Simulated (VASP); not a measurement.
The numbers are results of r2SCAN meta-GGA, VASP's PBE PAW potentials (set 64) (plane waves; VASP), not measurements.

A VASP calculation is set up with these files.

**KPOINTS**
```
Regular mesh
0
gamma
  6 6 6
0 0 0
```

**POSCAR**
```
Sn
1
    0.0000000000     3.2445000000     3.2445000000
    3.2445000000     0.0000000000     3.2445000000
    3.2445000000     3.2445000000     0.0000000000
Sn
2
Direct
  0.0000000000   0.0000000000   0.0000000000
  0.2500000000   0.2500000000   0.2500000000
```

### INCAR
```
SYSTEM = Sn
PREC = Accurate
ENCUT = 400
EDIFF = 1E-6
NELM = 100
ALGO = Normal
LREAL = .FALSE.
LASPH = .TRUE.
ISMEAR = 0
SIGMA = 0.05
METAGGA = R2SCAN
LMIXTAU = .TRUE.
LMAXMIX = 4
LWAVE = .FALSE.
LCHARG = .FALSE.
IBRION = 2
ISIF = 3
NSW = 60
EDIFFG = -0.01
```

POTCAR, in this order: Sn_d (PBE.64 set). Program: vasp_std.

Output

OUTCAR:
```
 ion  position               nearest neighbor table
   1  0.000  0.000  0.000-   2 2.81   2 2.81   2 2.81   2 2.81
   2  0.250  0.250  0.250-   1 2.81   1 2.81   1 2.81   1 2.81
  LATTYP: Found a face centered cubic cell.
 ALAT       =     6.4890000000
 Subroutine PRICEL returns:
 Original cell was already a primitive cell.
 Subroutine GETGRP returns: Found 48 space group operations
The static configuration has the point symmetry T_d .
 The point group associated with its full space group is O_h .
The dynamic configuration has the point symmetry T_d .
 Subroutine INISYM returns: Found 48 space group operations
 Subroutine IBZKPT returns following result:
 Found     16 irreducible k-points:

 Following reciprocal coordinates:
            Coordinates               Weight
  0.000000  0.000000  0.000000      1.000000
  0.166667  0.000000  0.000000      8.000000
  0.333333  0.000000  0.000000      8.000000
  0.500000  0.000000  0.000000      4.000000
  0.166667  0.166667  0.000000      6.000000
  0.333333  0.166667  0.000000     24.000000
  0.500000  0.166667  0.000000     24.000000
 -0.333333  0.166667  0.000000     24.000000
...
```

### OSZICAR
```
       N       E                     dE             d eps       ncg     rms          rms(c)
DAV:   1     0.153589321598E+03    0.15359E+03   -0.13585E+04   576   0.198E+03
DAV:   2    -0.346390815521E+02   -0.18823E+03   -0.18644E+03   582   0.413E+02
DAV:   3    -0.530402513821E+02   -0.18401E+02   -0.18324E+02   630   0.145E+02
DAV:   4    -0.536399067092E+02   -0.59966E+00   -0.59922E+00   664   0.289E+01
DAV:   5    -0.536642852444E+02   -0.24379E-01   -0.24378E-01   800   0.512E+00    0.497E+00
DAV:   6    -0.495635209218E+02    0.41008E+01   -0.13676E+00   616   0.215E+01    0.239E+00
DAV:   7    -0.490187245540E+02    0.54480E+00   -0.50073E-01   600   0.888E+00    0.926E-01
DAV:   8    -0.495075844943E+02   -0.48886E+00   -0.35437E-01   578   0.591E+00    0.371E-01
DAV:   9    -0.494349599503E+02    0.72625E-01   -0.18835E-02   596   0.123E+00    0.261E-01
DAV:  10    -0.494359127728E+02   -0.95282E-03   -0.29323E-03   586   0.567E-01    0.231E-01
DAV:  11    -0.494404019860E+02   -0.44892E-02   -0.72809E-03   576   0.861E-01    0.481E-02
DAV:  12    -0.494464804720E+02   -0.60785E-02   -0.18375E-03   586   0.487E-01    0.340E-02
DAV:  13    -0.494469511180E+02   -0.47065E-03   -0.10062E-04   648   0.945E-02    0.288E-02
DAV:  14    -0.494475594687E+02   -0.60835E-03   -0.28488E-04   576   0.191E-01    0.752E-03
DAV:  15    -0.494475415698E+02    0.17899E-04   -0.44238E-05   586   0.689E-02    0.464E-03
DAV:  16    -0.494475799537E+02   -0.38384E-04   -0.20668E-05   576   0.385E-02    0.133E-03
DAV:  17    -0.494475918861E+02   -0.11932E-04   -0.11926E-06   486   0.124E-02    0.147E-03
DAV:  18    -0.494475905496E+02    0.13365E-05   -0.56871E-08   292   0.321E-03    0.130E-03
DAV:  19    -0.494475924063E+02   -0.18567E-05   -0.20215E-07   290   0.478E-03    0.309E-04
DAV:  20    -0.494475903933E+02    0.20130E-05   -0.44205E-08   288   0.287E-03    0.186E-04
DAV:  21    -0.494475905808E+02   -0.18751E-06   -0.58207E-09   288   0.929E-04
   1 F= -.49447591E+02 E0= -.49447411E+02  d E =-.494476E+02
       N       E                     dE             d eps       ncg     rms          rms(c)
DAV:   1    -0.502321342059E+02   -0.78454E+00   -0.18718E+01   632   0.811E+01    0.470E+00
DAV:   2    -0.496156033500E+02    0.61653E+00   -0.10200E+00   722   0.177E+01    0.219E+00
DAV:   3    -0.494535328173E+02    0.16207E+00   -0.48606E-01   742   0.116E+01    0.339E-01
DAV:   4    -0.493650700496E+02    0.88463E-01   -0.86569E-02   576   0.246E+00    0.872E-02
DAV:   5    -0.494572845711E+02   -0.92215E-01   -0.48873E-02   576   0.145E+00    0.481E-02
DAV:   6    -0.494516574989E+02    0.56271E-02   -0.31330E-03   576   0.525E-01    0.515E-02
DAV:   7    -0.494562159152E+02   -0.45584E-02   -0.11243E-03   578   0.307E-01    0.230E-02
DAV:   8    -0.494570434244E+02   -0.82751E-03   -0.35173E-04   576   0.159E-01    0.477E-03
DAV:   9    -0.494570893160E+02   -0.45892E-04   -0.82805E-05   584   0.930E-02    0.104E-02
DAV:  10    -0.494570930932E+02   -0.37772E-05   -0.30680E-06   618   0.162E-02    0.111E-02
DAV:  11    -0.494570892160E+02    0.38772E-05   -0.21813E-06   448   0.176E-02    0.153E-02
DAV:  12    -0.494571247716E+02   -0.35556E-04   -0.17665E-05   576   0.414E-02    0.586E-03
DAV:  13    -0.494571303245E+02   -0.55529E-05   -0.12494E-06   448   0.134E-02    0.516E-03
DAV:  14    -0.494571302347E+02    0.89849E-07   -0.13888E-07   290   0.535E-03
   2 F= -.49457130E+02 E0= -.49456764E+02  d E =-.953965E-02
       N       E                     dE             d eps       ncg     rms          rms(c)
DAV:   1    -0.495457808847E+02   -0.88651E-01   -0.19012E+00   642   0.238E+01    0.158E+00
DAV:   2    -0.494765290613E+02    0.69252E-01   -0.12233E-01   728   0.608E+00    0.715E-01
DAV:   3    -0.494591155902E+02    0.17413E-01   -0.46673E-02   744   0.362E+00    0.117E-01
DAV:   4    -0.494577984516E+02    0.13171E-02   -0.45597E-03   576   0.635E-01    0.270E-02
DAV:   5    -0.494598446163E+02   -0.20462E-02   -0.12728E-03   576   0.361E-01    0.171E-02
DAV:   6    -0.494589238540E+02    0.92076E-03   -0.73979E-04   576   0.295E-01    0.189E-02
DAV:   7    -0.494596887084E+02   -0.76485E-03   -0.18853E-04   576   0.150E-01    0.723E-03
DAV:   8    -0.494599042842E+02   -0.21558E-03   -0.93155E-05   576   0.948E-02    0.157E-03
DAV:   9    -0.494599102702E+02   -0.59860E-05   -0.77246E-06   480   0.306E-02    0.367E-03
DAV:  10    -0.494599084243E+02    0.18459E-05   -0.10175E-06   446   0.130E-02    0.796E-04
DAV:  11    -0.494599112872E+02   -0.28629E-05   -0.10515E-06   440   0.810E-03    0.962E-04
DAV:  12    -0.494599112347E+02    0.52511E-07   -0.17893E-08   288   0.183E-03
   3 F= -.49459911E+02 E0= -.49459635E+02  d E =-.123207E-01
```

### OUTCAR
```
------------------------ aborting loop because EDIFF is reached ----------------------------------------
  FORCE on cell =-STRESS in cart. coord.  units (eV):
  Direction    XX          YY          ZZ          XY          YZ          ZX
  --------------------------------------------------------------------------------------
  Total       -0.0006419     -0.0006419     -0.0006419      0.0000000      0.0000000      0.0000000
  in kB       -0.0145417     -0.0145417     -0.0145417      0.0000000      0.0000000      0.0000000
  external PRESSURE =      -0.0145417 kB  Pullay stress =       0.0000000 kB
  volume of cell :       70.73
      direct lattice vectors                 reciprocal lattice vectors
     0.000000000  3.282328196  3.282328196    -0.152330898  0.152330898  0.152330898
     3.282328196  0.000000000  3.282328196     0.152330898 -0.152330898  0.152330898
     3.282328196  3.282328196 -0.000000000     0.152330898  0.152330898 -0.152330898
 POSITION                                       TOTAL-FORCE (eV/Angst)
 -----------------------------------------------------------------------------------
      0.00000      0.00000      0.00000         0.000000      0.000000      0.000000
      1.64116      1.64116      1.64116        -0.000000     -0.000000     -0.000000
 -----------------------------------------------------------------------------------
    total drift:                                0.000000      0.000000      0.000000
  FREE ENERGIE OF THE ION-ELECTRON SYSTEM (eV)
  ---------------------------------------------------
  free  energy   TOTEN  =       -49.4599112347 eV

  energy  without entropy=      -49.4593594783  energy(sigma->0) =      -49.45963536

 reached required accuracy - stopping structural energy minimisation
```
(Selected blocks of OUTCAR.)

CONTCAR:
```
Sn
   1.00000000000000
     0.0000000000000000    3.2823281958506962    3.2823281958506962
     3.2823281958506962    0.0000000000000000    3.2823281958506962
     3.2823281958506962    3.2823281958506962   -0.0000000000000000
  Sn
     2
Direct
     0.0000000000000000    0.0000000000000000    0.0000000000000000
     0.2500000000000000    0.2500000000000000    0.2500000000000000
```

Energy and stress use the plane-wave basis of the starting cell.

The compound is Sn in the diamond structure, grey tin, stable below 13 °C. This run relaxes it. Symmetry was kept, so distortions that lower it aren't found.
